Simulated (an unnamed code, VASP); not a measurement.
# Cross-check of Al5GaP6 between VASP and the unnamed code

Aim: how closely do two programs agree when they are given the same cell, functional and k mesh? The cell is taken from a series of runs on this material, whose earlier steps may have relaxed, scaled, displaced or heated it; both programs get it as it stands.

Main program and level: unnamed code; plane waves, with VASP 6.6.1 beside it; PBEsol.

## Step 1: Starting point

The cell holds 12 atoms: 1 Ga, 6 P and 5 Al. Its edges and angles: a = 3.867 Å, b = 3.867 Å, c = 16.377 Å, α = 90.0°, β = 90.0°, γ = 90.0°. It derives from GaP. The structure's axis is c.

## Step 2: VASP: G0W0 gap, PBEsol

Quasiparticle shifts depend on high empty states and on the cores, so they are the hardest test of two PAW sets.

Lines of VASP's logs that name or quote its potential files are left out.

The run reads the wave functions of an earlier VASP run, which isn't shown here.

The input, INCAR:

```
SYSTEM = Al5GaP6
PREC = Accurate
ENCUT = 430
ISMEAR = 0
SIGMA = 0.01
LREAL = .FALSE.
GGA = PS
NBANDS = 288
ALGO = EVGW0
NELMGW = 1
ENCUTGW = 60
NOMEGA = 64
PRECFOCK = Fast
NBANDSGW = 40
LWAVE = .FALSE.
LCHARG = .FALSE.
```

The input, POSCAR:

```
Al5GaP6
1.0
    3.8672889791      0.0000000000      0.0000000000
    0.0000000000      3.8672899661      0.0000000000
    0.0000000000      0.0000000000     16.3767280528
Ga P Al
1 6 5
Direct
    0.0000000000      0.0000000000      0.0416550685
    0.5000000000      0.0000000000      0.1246130322
    0.0000000000      0.5000000000      0.2911913657
    0.5000000000      0.0000000000      0.4581695879
    0.0000000000      0.5000000000      0.6251409450
    0.5000000000      0.0000000000      0.7921190577
    0.0000000000      0.5000000000      0.9586972305
    0.5000000000      0.5000000000      0.2077686445
    0.0000000000      0.0000000000      0.3746771601
    0.5000000000      0.5000000000      0.5416552581
    0.0000000000      0.0000000000      0.7086332974
    0.5000000000      0.5000000000      0.8755417650
```

The input, KPOINTS:

```
Automatic mesh
0
Gamma
4 4 2
0 0 0
```

The projector-augmented-wave data sets are Ga_d_GW, P_GW and Al_GW (PBE family, release 64).

The run is started by

```sh
mpirun -np 8 vasp_std
```

Numbers of over 12 decimals in the logs are rounded to 6 here.

What it wrote:

```text
[banner, memory and clock lines left out]
running    8 mpi-ranks, on    1 nodes
 distrk:  each k-point on    8 cores,    1 groups
 distr:  one band on    1 cores,    8 groups

 POSCAR found type information on POSCAR GaP Al
 POSCAR found :  3 types and      12 ions
|                                                                             |
|           W    W    AA    RRRRR   N    N  II  N    N   GGGG   !!!           |
|           W    W   A  A   R    R  NN   N  II  NN   N  G    G  !!!           |
|           W    W  A    A  R    R  N N  N  II  N N  N  G       !!!           |
|           W WW W  AAAAAA  RRRRR   N  N N  II  N  N N  G  GGG   !            |
|           WW  WW  A    A  R   R   N   NN  II  N   NN  G    G                |
|           W    W  A    A  R    R  N    N  II  N    N   GGGG   !!!           |
|                                                                             |
|     For optimal performance we recommend to set                             |
|       NCORE = 2 up to number-of-cores-per-socket                            |
|     NCORE specifies how many cores store one orbital (NPAR=cpu/NCORE).      |
|     This setting can greatly improve the performance of VASP for DFT.       |
|     The default, NCORE=1 might be grossly inefficient on modern             |
|     multi-core architectures or massively parallel machines. Do your        |
|     Unfortunately you need to use the default for GW and RPA                |
|     calculations (for HF NCORE is supported but not extensively tested      |
|     yet).                                                                   |
|                                                                             |

|                                                                             |
|               ----> ADVICE to this user running VASP <----                  |
|                                                                             |
|     You enforced a specific xc type in the INCAR file but a different       |
|     [... a line on the potential file left out ...]
|     I HOPE YOU KNOW WHAT YOU ARE DOING!                                     |
|                                                                             |

|                                                                             |
|           W    W    AA    RRRRR   N    N  II  N    N   GGGG   !!!           |
|           W    W   A  A   R    R  NN   N  II  NN   N  G    G  !!!           |
|           W    W  A    A  R    R  N N  N  II  N N  N  G       !!!           |
|           W WW W  AAAAAA  RRRRR   N  N N  II  N  N N  G  GGG   !            |
|           WW  WW  A    A  R   R   N   NN  II  N   NN  G    G                |
|           W    W  A    A  R    R  N    N  II  N    N   GGGG   !!!           |
|                                                                             |
|     The default for ENCUTGWSOFT is different in this version of VASP.       |
|     please manually set ENCUTGWSOFT =60 in the INCAR file.                  |
|                                                                             |

 LDA part: xc-table for (Slater+PW92), standard interpolation
 found WAVECAR, reading the header
 POSCAR, INCAR and KPOINTS ok, starting setup
 FFT: planning ... GRIDC
 FFT: planning ... GRID_SOFT
 FFT: planning ... GRID
 reading WAVECAR
 the WAVECAR file was read successfully
 initial charge from wavefunction

 The Fermi energy was updated, please check that it is located mid-gap
 values below the HOMO (VB) or above the LUMO (CB) will cause erroneous energies
 E-fermi :   4.5936

 calculate exact exchange contribution
 the WAVEDER file was read successfully
energies w=
    0.000    0.000    0.451    0.000    0.901    0.000    1.348    0.000
    1.793    0.000    2.234    0.000    2.671    0.000    3.103    0.000
    3.529    0.000    3.949    0.000    4.364    0.000    4.772    0.000
    5.176    0.000    5.574    0.000    5.966    0.000    6.355    0.000
    6.739    0.000    7.120    0.000    7.497    0.000    7.873    0.000
    8.248    0.000    8.621    0.000    8.995    0.000    9.370    0.000
    9.748    0.000   10.128    0.000   10.512    0.000   10.901    0.000
   11.297    0.000   11.700    0.000   12.112    0.000   12.535    0.000
   12.970    0.000   13.419    0.000   13.885    0.000   14.368    0.000
   14.873    0.000   15.402    0.000   15.958    0.000   16.546    0.000
   17.169    0.000   17.834    0.000   18.545    0.000   19.310    0.000
   20.139    0.000   21.040    0.000   22.028    0.000   23.116    0.000
   24.324    0.000   25.675    0.000   27.199    0.000   28.933    0.000
   30.929    0.000   33.250    0.000   35.987    0.000   39.265    0.000
   43.260    0.000   48.238    0.000   54.608    0.000   63.040    0.000
   74.716    0.000   91.923    0.000  119.749    0.000  172.274    0.000
 responsefunction array rank=     288
 LDA part: xc-table for (Slater+PW92), standard interpolation

 allocating   8 responsefunctions rank=   288
 shmem allocating  64 responsefunctions rank=   288
 response function shared by NCSHMEM nodes    1
 Doing            8  frequencies on each core in blocks of           64
NQ=   1    0.0000    0.0000    0.0000,
|.........|.........|.........|.........|.........|.........|.........|.........
 performed        757000 updates of chi_q(r,r)
 total number of BLAS operations        478.30 Gflops
NQ=   2    0.2500    0.0000    0.0000,
|.........|.........|.........|.........|.........|.........|.........|.........
 performed       1882000 updates of chi_q(r,r)
 total number of BLAS operations       1082.48 Gflops
NQ=   3    0.5000    0.0000    0.0000,
|.........|.........|.........|.........|.........|.........|.........|.........
 performed       2777000 updates of chi_q(r,r)
 total number of BLAS operations       1523.05 Gflops
NQ=   4    0.2500    0.2500    0.0000,
|.........|.........|.........|.........|.........|.........|.........|.........
 performed       3994000 updates of chi_q(r,r)
 total number of BLAS operations       2176.68 Gflops
NQ=   5    0.5000    0.2500    0.0000,
|.........|.........|.........|.........|.........|.........|.........|.........
 performed       5119000 updates of chi_q(r,r)
 total number of BLAS operations       2776.20 Gflops
NQ=   6    0.5000    0.5000    0.0000,
|.........|.........|.........|.........|.........|.........|.........|.........
 performed       5876000 updates of chi_q(r,r)
 total number of BLAS operations       3125.11 Gflops
NQ=   7    0.0000    0.0000    0.5000,
|.........|.........|.........|.........|.........|.........|.........|.........
 performed       6633000 updates of chi_q(r,r)
 total number of BLAS operations       3560.18 Gflops
NQ=   8    0.2500    0.0000    0.5000,
|.........|.........|.........|.........|.........|.........|.........|.........
 performed       7758000 updates of chi_q(r,r)
 total number of BLAS operations       4187.90 Gflops
NQ=   9    0.5000    0.0000    0.5000,
|.........|.........|.........|.........|.........|.........|.........|.........
 performed       8653000 updates of chi_q(r,r)
 total number of BLAS operations       4628.48 Gflops
NQ=  10    0.2500    0.2500    0.5000,
|.........|.........|.........|.........|.........|.........|.........|.........
 performed       9870000 updates of chi_q(r,r)
 total number of BLAS operations       5267.05 Gflops
NQ=  11    0.5000    0.2500    0.5000,
|.........|.........|.........|.........|.........|.........|.........|.........
 performed      10995000 updates of chi_q(r,r)
 total number of BLAS operations       5857.31 Gflops
NQ=  12    0.5000    0.5000    0.5000,
|.........|.........|.........|.........|.........|.........|.........|.........
 performed      11752000 updates of chi_q(r,r)
 total number of BLAS operations       6229.87 Gflops
 resolving degeneracies of screened two electron integrals

 calculate QP shifts <psi_nk| G(iteration)W_0 |psi_nk>: iteration 1
 entering main loop
```

From OUTCAR (step 2):

```text
ion  position               nearest neighbor table
   1  0.000  0.000  0.042-   7 2.36   7 2.36   2 2.36   2 2.36
   2  0.500  0.000  0.125-   1 2.36   1 2.36   8 2.37   8 2.37
   3  0.000  0.500  0.291-   8 2.37   8 2.37   9 2.37   9 2.37
   4  0.500  0.000  0.458-  10 2.37  10 2.37   9 2.37   9 2.37
   5  0.000  0.500  0.625-  10 2.37  10 2.37  11 2.37  11 2.37
   6  0.500  0.000  0.792-  12 2.37  12 2.37  11 2.37  11 2.37
   7  0.000  0.500  0.959-   1 2.36   1 2.36  12 2.37  12 2.37
   8  0.500  0.500  0.208-   2 2.37   2 2.37   3 2.37   3 2.37
   9  0.000  0.000  0.375-   3 2.37   3 2.37   4 2.37   4 2.37
  10  0.500  0.500  0.542-   5 2.37   5 2.37   4 2.37   4 2.37
  11  0.000  0.000  0.709-   6 2.37   6 2.37   5 2.37   5 2.37
  12  0.500  0.500  0.876-   7 2.37   7 2.37   6 2.37   6 2.37

  LATTYP: Found a simple tetragonal cell.
 ALAT       =     3.8672889791
 C/A-ratio  =     4.2346791619

 Subroutine GETGRP returns: Found  8 space group operations
 (whereof  4 operations were pure point group operations)

The static configuration has the point symmetry C_2v.
 The point group associated with its full space group is D_2d.

 Found     12 irreducible k-points:

   k-points           NKPTS =     12   k-points in BZ     NKDIM =     32   number of bands    NBANDS=    288

   dimension x,y,z NGX =    28 NGY =   28 NGZ =  112
   dimension x,y,z NGXF=    56 NGYF=   56 NGZF=  224

   ENCUT  =  430.0 eV  31.60 Ry    5.62 a.u.   6.54  6.54 27.69*2*pi/ulx,y,z

   NELECT =      58.0000    total number of electrons

  energy-cutoff  :      430.00
  volume of cell :      244.93
      direct lattice vectors                 reciprocal lattice vectors
     3.867288979  0.000000000  0.000000000     0.258579073  0.000000000  0.000000000
     0.000000000  3.867289966  0.000000000     0.000000000  0.258579007  0.000000000
     0.000000000  0.000000000 16.376728053     0.000000000  0.000000000  0.061062258

 k-points in reciprocal lattice and weights: Automatic mesh
   0.00000000  0.00000000  0.00000000       0.031
   0.25000000  0.00000000  0.00000000       0.125
   0.50000000  0.00000000  0.00000000       0.062
   0.25000000  0.25000000  0.00000000       0.125
   0.50000000  0.25000000  0.00000000       0.125
   0.50000000  0.50000000  0.00000000       0.031
   0.00000000  0.00000000  0.50000000       0.031
   0.25000000  0.00000000  0.50000000       0.125
   0.50000000  0.00000000  0.50000000       0.062
   0.25000000  0.25000000  0.50000000       0.125
   0.50000000  0.25000000  0.50000000       0.125
   0.50000000  0.50000000  0.50000000       0.031

 E-fermi :   4.5936

 QP shifts <psi_nk| G(iteration)W_0 |psi_nk>: iteration 1
 for sc-GW calculations column KS-energies equals QP-energies in previous step
 and V_xc(KS)=  KS-energies - (<T + V_ion + V_H > + <T+V_H+V_ion>^1  + <V_x>^1)
 k-point   1 :       0.0000    0.0000    0.0000
  band No.  KS-energies  QP-energies   sigma(KS)   V_xc(KS)     V^pw_x(r,r')   Z            occupation Imag(sigma)
    ...
     26       3.1217       2.8481     -11.9426     -11.5809     -13.8447       0.7567       2.0000       0.0495
     27       3.8701       3.6894     -12.2404     -12.0046     -13.7750       0.7663       2.0000       0.0393
     28       3.8811       3.6728     -12.3315     -12.0587     -14.0368       0.7637       2.0000       0.0430
     29       3.8811       3.6728     -12.3315     -12.0587     -14.0368       0.7637       2.0000       0.0430
     30       5.3061       5.6629      -8.1208      -8.5753      -4.6099       0.7851       0.0000      -0.0529
     31       5.7535       6.2331      -8.5825      -9.1968      -5.0475       0.7808       0.0000      -0.0534
     32       5.9869       6.4085      -8.5401      -9.0791      -4.9552       0.7824       0.0000      -0.0548
     33       6.0929       6.5972      -8.6479      -9.2940      -5.0666       0.7806       0.0000      -0.0542
    ...

 k-point   2 :       0.2500    0.0000    0.0000
  band No.  KS-energies  QP-energies   sigma(KS)   V_xc(KS)     V^pw_x(r,r')   Z            occupation Imag(sigma)
    ...
     26       3.2187       2.9549     -12.0593     -11.7108     -13.9657       0.7570       2.0000       0.0488
     27       3.3011       3.0746     -12.0390     -11.7414     -13.7505       0.7607       2.0000       0.0440
     28       3.3396       3.1145     -12.0772     -11.7813     -13.7760       0.7609       2.0000       0.0436
     29       3.7133       3.4938     -12.3102     -12.0224     -14.0889       0.7625       2.0000       0.0448
     30       6.1142       6.5668      -8.5009      -9.0807      -4.8693       0.7807       0.0000      -0.0558
     31       6.5576       7.1585      -9.2551     -10.0293      -5.6555       0.7762       0.0000      -0.0558
     32       6.7435       7.2322      -8.5707      -9.2001      -4.8122       0.7764       0.0000      -0.0600
     33       6.8912       7.4204      -8.8331      -9.5162      -5.1064       0.7748       0.0000      -0.0589
    ...

 k-point   3 :       0.5000    0.0000    0.0000
  band No.  KS-energies  QP-energies   sigma(KS)   V_xc(KS)     V^pw_x(r,r')   Z            occupation Imag(sigma)
    ...
     26       2.9978       2.7092     -11.9877     -11.6052     -14.0057       0.7545       2.0000       0.0513
     27       2.9978       2.7092     -11.9877     -11.6052     -14.0057       0.7545       2.0000       0.0513
     28       3.0286       2.7464     -12.0564     -11.6816     -14.1381       0.7528       2.0000       0.0525
     29       3.0608       2.8212     -12.2453     -11.9291     -14.1506       0.7578       2.0000       0.0497
     30       6.4369       7.1228      -9.9029     -10.7879      -6.4638       0.7749       0.0000      -0.0521
     31       6.9395       7.5219      -9.1682      -9.9208      -5.5166       0.7739       0.0000      -0.0571
     32       6.9453       7.5287      -9.1957      -9.9496      -5.5494       0.7739       0.0000      -0.0574
     33       7.0420       7.6172      -9.2347      -9.9789      -5.5456       0.7728       0.0000      -0.0581
    ...

 k-point   4 :       0.2500    0.2500    0.0000
  band No.  KS-energies  QP-energies   sigma(KS)   V_xc(KS)     V^pw_x(r,r')   Z            occupation Imag(sigma)
    ...
     26       2.5073       2.2043     -11.7297     -11.3262     -13.7349       0.7510       2.0000       0.0533
     27       2.5096       2.2066     -11.7285     -11.3252     -13.7071       0.7514       2.0000       0.0524
     28       3.0167       2.7638     -11.9284     -11.5946     -13.7527       0.7576       2.0000       0.0472
     29       3.0195       2.7620     -11.9370     -11.5970     -13.7672       0.7575       2.0000       0.0472
     30       6.4964       6.9875      -8.6641      -9.2941      -5.1125       0.7795       0.0000      -0.0535
     31       7.2557       7.8038      -8.9659      -9.6749      -5.2259       0.7730       0.0000      -0.0606
     32       7.4366       7.9370      -8.7647      -9.4117      -4.9841       0.7734       0.0000      -0.0615
     33       7.7446       8.2917      -8.8920      -9.6029      -5.0049       0.7697       0.0000      -0.0654
    ...

[... 4 further parts left out ...]
```

(Part 1 of 2 ends here.)

[Lines on the potential files, build, host, timing and source positions are cut from VASP's logs without a mark.]

[Logs are printed without paths, hosts, clocks, repeated set-up lines and the standing remarks that a program may print on its own settings, such as how far it seeks lower states.]

[Hosts, paths, dates, database ids (printed as entryN), source tags and the programs' standing remarks are cut or masked in the printed files.]

[VASP runs that did not converge can be left out without a line of their own.]
